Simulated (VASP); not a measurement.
# CF₄: convergence, dipole of a molecule

CF₄, molecule in box, 5 atoms in the cell. B3LYP; PAW potentials F, C (PBE set). VASP 6.6.1.

Wanted: dipole moment within 0.02 D; HOMO under the vacuum level within 0.05 eV; forces within 0.02 eV/Å.

Starting geometry: molecule relaxed first with PBE.

POSCAR of the starting run:
```
CF4
1.0
   12.0500000000      0.0000000000      0.0000000000
    0.0000000000     12.0500000000      0.0000000000
    0.0000000000      0.0000000000     12.0500000000
F C
4 1
Direct
    0.4149969531      0.4844862981      0.5828051737
    0.5850030469      0.4398937887      0.5345853263
    0.4476930407      0.4157839072      0.4171948263
    0.5036333257      0.5842160928      0.4586456962
    0.4878310555      0.4810936971      0.4983070375
```

The series start from vacuum between images (Å): 10; correction: IDIPOL 4 with LDIPOL; Cutoff ENCUT (eV): 525; SCF threshold EDIFF (eV): 1e-6; PREC: Accurate; LREAL: .FALSE.; ALGO: All; program: vasp_gam; NCORE: 1. Each series keeps the choices made before it, and each single choice may use up half of a tolerance.

## Vacuum between images (Å)

| Vacuum between images (Å) | Dipole moment (D) | HOMO under the vacuum level (eV) | Forces, largest deviation (eV/Å) | SCF iterations | Time (s) |
|---|---|---|---|---|---|
| 4 | 0.024 | 12.400 | 0.040 | 21 | 25 |
| 6 | 0.003 | 12.426 | 0.007 | 22 | 39 |
| 8 | 0.001 | 12.426 | 0.011 | 22 | 66 |
| 10 | 0.001 | 12.425 | 0.010 | 23 | 87 |
| 12 | 0.000 | 12.425 | 0.004 | 24 | 166 |
| 15 (reference) | 0.000 | 12.425 | 0.000 | 22 | 217 |

Chosen: 12, the loosest value from which every tighter one stays within half of the tolerance.

## Correction

| Correction | Dipole moment (D) | HOMO under the vacuum level (eV) | Forces, largest deviation (eV/Å) | SCF iterations | Time (s) |
|---|---|---|---|---|---|
| IDIPOL 4 with LDIPOL | 0.000 | 12.425 | 0.000 | 24 | 166 |
| IDIPOL 4 alone | 0.000 | 12.425 | 0.000 | 23 | 144 |
| IDIPOL 4, no DIPOL | ran out of time | ran out of time | ran out of time | 63 | 1514 |

Chosen: IDIPOL 4 with LDIPOL; no other choice that stays within half of the tolerance saves 30 % of the time.

## Cutoff ENCUT (eV)

| Cutoff ENCUT (eV) | Dipole moment (D) | HOMO under the vacuum level (eV) | Forces, largest deviation (eV/Å) | SCF iterations | Time (s) |
|---|---|---|---|---|---|
| 320 | 0.003 | 12.609 | 0.401 | 24 | 82 |
| 400 | 0.002 | 12.459 | 0.023 | 22 | 84 |
| 460 | 0.001 | 12.430 | 0.020 | 23 | 101 |
| 525 | 0.000 | 12.425 | 0.029 | 24 | 166 |
| 600 | 0.000 | 12.428 | 0.014 | 22 | 158 |
| 725 (reference) | 0.001 | 12.432 | 0.000 | 23 | 250 |

Chosen: 725; the next looser run is off by more than half of the tolerance, so convergence isn't shown beyond this value.

## SCF threshold EDIFF (eV)

| SCF threshold EDIFF (eV) | Dipole moment (D) | HOMO under the vacuum level (eV) | Forces, largest deviation (eV/Å) | SCF iterations | Time (s) |
|---|---|---|---|---|---|
| 0.001 | 0.001 | 12.433 | 0.020 | 14 | 123 |
| 0.0001 | 0.001 | 12.433 | 0.011 | 17 | 151 |
| 1e-5 | 0.001 | 12.432 | 0.003 | 20 | 195 |
| 1e-6 | 0.001 | 12.432 | 0.002 | 23 | 250 |
| 1e-7 (reference) | 0.001 | 12.432 | 0.000 | 30 | 341 |

Chosen: 1e-5.

## All choices together

| Input | Dipole moment (D) | HOMO under the vacuum level (eV) | Forces, largest deviation (eV/Å) | Time (s) |
|---|---|---|---|---|
| program defaults, 6 A between images, energy correction only (naive) | 0.005 | 12.353 | 0.078 | 10 |
| chosen settings | 0.001 | 12.432 | 0.003 | 195 |
| reference settings throughout | 0.000 | 12.432 | 0.000 | 396 |

The chosen settings stay within the tolerance of the reference run, but the reference itself isn't shown to be converged in: Cutoff ENCUT (eV).

## The input

INCAR:
```
SYSTEM = CF4
PREC = Accurate ; ENCUT = 725
EDIFF = 1E-5 ; ISMEAR = 0
SIGMA = 0.01 ; LREAL = .FALSE.
LASPH = .TRUE. ; ALGO = All
NELM = 120 ; LWAVE = .FALSE.
LCHARG = .FALSE. ; GGA = B3
LHFCALC = .TRUE. ; AEXX = 0.2
AGGAX = 0.72 ; AGGAC = 0.81
ALDAC = 0.19 ; ISYM = 0
PRECFOCK = Fast ; ISEARCH = 1
HFRCUT = -1 ; IDIPOL = 4
DIPOL = 0.5 0.5 0.5 ; LDIPOL = .TRUE.
LVHAR = .TRUE.
```

KPOINTS:
```
Automatic mesh
0
Gamma
  1 1 1
  0 0 0
```

POSCAR:
```
CF4
1.0
   14.0500000000      0.0000000000      0.0000000000
    0.0000000000     14.0500000000      0.0000000000
    0.0000000000      0.0000000000     14.0500000000
F C
4 1
Direct
    0.4270970309      0.4866946543      0.5710179604
    0.5729029691      0.4484498330      0.5296621482
    0.4551388712      0.4277719631      0.4289820396
    0.5031161263      0.5722280369      0.4645324299
    0.4895632896      0.4837849858      0.4985480286
```

Commands:
```
cat potpaw_PBE.64/F/POTCAR potpaw_PBE.64/C/POTCAR > POTCAR
mpirun -np 4 vasp_gam > vasp.out
```

The chosen input took VASP 6.6.1 195 s on 4 cores (Intel Xeon 6975P-C (Granite Rapids)), a shared host.

## An input that fails: box far too small (2 A between images)

It runs to its end, but against the unchanged starting input it is off by 0.510 D in the dipole moment, 1.345 eV in the HOMO under the vacuum level, 1.785 eV/Å in the forces.

Vacuum between images (Å): 10 becomes 2.
